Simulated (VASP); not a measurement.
```xyz
4
Lattice="1.3569 -2.3502 0.0000 1.3569 2.3502 0.0000 0.0000 0.0000 4.4052" Properties=species:S:1:pos:R:3 pbc="T T T"
Be     1.3569    -0.7834     2.2027
Be     1.4069     0.7834     0.0002
O      1.3569    -0.7834     3.8676
O      1.3569     0.7834     1.6650
```

The numbers are results of PBE GGA, VASP's PBE PAW potentials (set 64) (plane waves; VASP), not measurements. Settings: 600 eV cut-off, 8×8×6 Γ-centred mesh, Gaussian smearing of 0.050 eV, potentials Be O.

### Question
Predict the energy per atom (σ→0), largest force.

### Answer

```yaml
energy per atom (σ→0): -7.114 eV/atom
largest_force: 0.544 eV/Å
```

The absolute energy has meaning only against runs of the same code, potentials and settings.

The compound is BeO in the wurtzite structure. This cell was strained or had an atom moved on purpose.
